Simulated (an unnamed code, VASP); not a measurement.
**AlBiH2 in VASP and in the unnamed code**

```
Al Bi H
1.0
     4.57075    0.00000    0.00000
    -2.28538    3.95839    0.00000
     0.00000    0.00000   25.89213
Al Bi H
2 2 4
Direct
  0.33333 0.66667 0.27426
  0.22222 0.66667 0.52709
  0.66667 0.33333 0.24283
  0.55556 0.33333 0.49565
  0.33333 0.66667 0.33586
  0.66667 0.33333 0.17380
  0.22222 0.66667 0.58868
  0.55556 0.33333 0.42662
```

Alike in both runs: task single point; functional PBE; dispersion D3(BJ); k mesh 6 × 6 × 1; occupations gaussian, width 0.05 eV; no spin polarisation.

```csv
,VASP,unnamed code
version,VASP 6.6.1,unnamed code
potentials or method,"VASP PAW PBE potentials, release 64 (Al, Bi_d, H)","scalar-relativistic, plane waves, PAW"
plane-wave cutoff (eV),520,420
valence electrons in the cell,40,40
```

The unnamed code gave:

- gap on the k mesh at the Fermi level (eV): 0.40
- least direct gap on the mesh (eV): 0.40
- rms of the force components (eV/Å): 0.010

Task: What did VASP give for the same quantities?

Result: gap on the k mesh at the Fermi level (eV): 0.39; least direct gap on the mesh (eV): 0.39; rms of the force components (eV/Å): 0.010.

Caveats: spin-orbit coupling is left out, which as a rule narrows the gap of such compounds by several tenths of an eV.

Time and hardware:

|  | VASP | unnamed code |
| --- | --- | --- |
| wall time | not given | 9.2 s |
| run on | 1 core | 1 thread |
| processor | AMD EPYC 9R45 (Zen 5) | AMD EPYC 9R45 (Zen 5) |
| launch command | `mpirun -np 1 vasp_std > vasp.out` | `dft run input.yaml --threads 1 --pin off --max-ram 3072MiB --backend cpu --events-out ev --progress --plain --runs-dir out` |

Each time is that of a single run on a host shared with other jobs, which can slow it. A time includes anything else that the run computed. The unnamed code was a development build. These times show the scale of the cost.
